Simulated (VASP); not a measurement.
**A VASP 6.6.1 single-point calculation on AgF**

INCAR

```
ISIF = 2
LCHARG = .FALSE.
EDIFF = 1E-7
ENCUT = 520
LREAL = .FALSE.
NELM = 88
PREC = Accurate
GGA = CA
BMIX = 3
ISMEAR = -1
NSW = 0
SIGMA = 0.02
NBANDS = 16
LASPH = .TRUE.
LWAVE = .FALSE.
IBRION = -1
```

KPOINTS

```
KPOINTS created by Atomic Simulation Environment
0
Gamma
8 8 8
0 0 0
```

POSCAR

```
Ag F
 1.0000000000000000
     0.0000000000000000    2.6741814788030553    2.6741814788030553
     2.6741814788030553    0.0000000000000000    2.6741814788030553
     2.6741814788030553    2.6741814788030553    0.0000000000000000
 Ag  F
   1   1
Cartesian
  0.0000000000000000 -0.0000000000000000  0.0000000000000000
  1.3370907394015277  1.3370907394015277  1.3370907394015277
```

The recommended LDA PAW datasets give the neutral cell 18 valence electrons.

Command

```
mpirun -np 1 vasp_std
```

OSZICAR

```
N       E                     dE             d eps       ncg     rms          rms(c)
DAV:   1     0.100055284636E+03    0.10006E+03   -0.92879E+03   936   0.104E+03
DAV:   2    -0.531292114558E+01   -0.10537E+03   -0.97228E+02  1056   0.248E+02
DAV:   3    -0.819870163458E+01   -0.28858E+01   -0.28805E+01  1144   0.429E+01
DAV:   4    -0.821058253943E+01   -0.11881E-01   -0.11881E-01  1136   0.291E+00
DAV:   5    -0.821067471855E+01   -0.92179E-04   -0.92179E-04  1168   0.261E-01    0.624E+00
DAV:   6    -0.760250444141E+01    0.60817E+00   -0.73576E-01  1096   0.941E+00    0.344E+00
DAV:   7    -0.747144327567E+01    0.13106E+00   -0.15376E-01  1000   0.441E+00    0.211E+00
DAV:   8    -0.740664088369E+01    0.64802E-01   -0.71521E-02  1104   0.256E+00    0.108E+00
DAV:   9    -0.740459457213E+01    0.20463E-02   -0.38367E-03  1088   0.552E-01    0.817E-01
DAV:  10    -0.740404532125E+01    0.54925E-03   -0.28025E-03  1040   0.836E-01    0.165E-01
DAV:  11    -0.740428069198E+01   -0.23537E-03   -0.10354E-03  1040   0.241E-01    0.883E-02
DAV:  12    -0.740447924749E+01   -0.19856E-03   -0.28396E-04  1064   0.233E-01    0.416E-02
DAV:  13    -0.740450513700E+01   -0.25890E-04   -0.11185E-04  1072   0.144E-01    0.399E-02
DAV:  14    -0.740450693782E+01   -0.18008E-05   -0.54762E-05  1176   0.117E-01    0.143E-02
DAV:  15    -0.740450345217E+01    0.34857E-05   -0.99757E-06  1096   0.498E-02    0.107E-02
DAV:  16    -0.740450335932E+01    0.92846E-07   -0.46675E-06  1072   0.176E-02    0.483E-03
DAV:  17    -0.740450323088E+01    0.12844E-06   -0.68061E-07  1064   0.923E-03    0.179E-03
DAV:  18    -0.740450322636E+01    0.45243E-08   -0.53333E-08   752   0.222E-03
   1 F= -.74045032E+01 E0= -.74043372E+01  d E =-.331991E-03
```

Standard output (part)

```
POSCAR found type information on POSCAR AgF
 POSCAR found :  2 types and       2 ions
 LDA part: xc-table for (Slater(with rela. corr.)+CA(PZ))
 , standard interpolation
 POSCAR, INCAR and KPOINTS ok, starting setup
 WAVECAR not read
 entering main loop
```

From OUTCAR

```
k-points           NKPTS =     29   k-points in BZ     NKDIM =     29   number of bands    NBANDS=     16

   NELECT =      18.0000    total number of electrons

   dimension x,y,z NGX =    28 NGY =   28 NGZ =   28
   dimension x,y,z NGXF=    56 NGYF=   56 NGZF=   56

  energy-cutoff  :      520.00
  volume of cell :       38.25
      direct lattice vectors                 reciprocal lattice vectors
     0.000000000  2.674181479  2.674181479    -0.186973100  0.186973100  0.186973100
     2.674181479  0.000000000  2.674181479     0.186973100 -0.186973100  0.186973100
     2.674181479  2.674181479  0.000000000     0.186973100  0.186973100 -0.186973100

 k-points in reciprocal lattice and weights: KPOINTS created by Atomic Simulation Env
   0.00000000  0.00000000  0.00000000       0.002
   0.12500000  0.00000000  0.00000000       0.016
   0.25000000  0.00000000  0.00000000       0.016
   0.37500000  0.00000000  0.00000000       0.016
   0.50000000  0.00000000  0.00000000       0.008
   0.12500000  0.12500000  0.00000000       0.012
   0.25000000  0.12500000  0.00000000       0.047
   0.37500000  0.12500000  0.00000000       0.047
   ...

 E-fermi :   0.9223

 k-point     1 :       0.0000    0.0000    0.0000
  band No.  band energies     occupation
      1     -20.7062      2.00000
      2      -3.5399      2.00000
      3      -3.5399      2.00000
      4      -3.5399      2.00000
      5      -0.4988      2.00000
      6      -0.4988      2.00000
      7       0.7122      1.99995
      8       0.8822      1.76248
      9       0.8822      1.76248
     10       0.8822      1.76248
     11      13.6462      0.00000
     12      13.6462      0.00000
     13      13.6462      0.00000
     14      17.9103      0.00000
     15      18.4690      0.00000
     16      18.4690      0.00000

 k-point     2 :       0.1250    0.0000    0.0000
  band No.  band energies     occupation
      1     -20.6972      2.00000
      2      -3.5928      2.00000
      3      -3.5094      2.00000
      4      -3.5094      2.00000
      5      -0.5099      2.00000
      6      -0.5099      2.00000
      7       0.5675      2.00000
      8       0.8513      1.94399
      9       0.8513      1.94399
     10       1.2789      0.00000
     11      12.1902      0.00000
     12      13.6525      0.00000
     13      13.6525      0.00000
     14      17.0460      0.00000
     15      18.1968      0.00000
     16      18.1968      0.00000

 k-point     3 :       0.2500    0.0000    0.0000
  band No.  band energies     occupation
      1     -20.6738      2.00000
      2      -3.6486      2.00000
      3      -3.4390      2.00000
      4      -3.4390      2.00000
      5      -0.5077      2.00000
      6      -0.5077      2.00000
      7       0.1541      2.00000
      8       0.7513      1.99961
      9       0.7513      1.99961
     10       2.3639      0.00000
     11       9.8451      0.00000
     12      13.5821      0.00000
     13      13.5821      0.00000
     14      16.1519      0.00000
     15      17.9068      0.00000
     16      17.9068      0.00000

 ...

  Total       -1.0427256     -1.0427256     -1.0427256      0.0000000      0.0000000     -0.0000000
  in kB      -43.6795323    -43.6795323    -43.6795323      0.0000000      0.0000000     -0.0000000
  external PRESSURE =     -43.6795323 kB  Pullay stress =       0.0000000 kB

 POSITION                                       TOTAL-FORCE (eV/Angst)
 -----------------------------------------------------------------------------------
      0.00000      0.00000      0.00000        -0.000000     -0.000000     -0.000000
      1.33709      1.33709      1.33709         0.000000      0.000000      0.000000
 -----------------------------------------------------------------------------------
    total drift:                                0.000000      0.000000      0.000000

  FREE ENERGIE OF THE ION-ELECTRON SYSTEM (eV)
  ---------------------------------------------------
  free  energy   TOTEN  =        -7.4045032264 eV

  energy  without entropy=       -7.4041712357  energy(sigma->0) =       -7.40433723
```

It converged. Results: gap between bands v and c on the k mesh 0.00 eV; least direct gap on the k mesh 0.00 eV; pressure -4.4 GPa. Band v is the last that the valence electrons fill when counted band by band, and c is the next.

On sound settings LDA gives a gap of 0.00 eV on its mesh and a pressure of -4.4 GPa for the intended cell.

The run took about 8.6 s on one core of a shared host (Intel Xeon 6975P-C) and held 0.15 GiB at most.
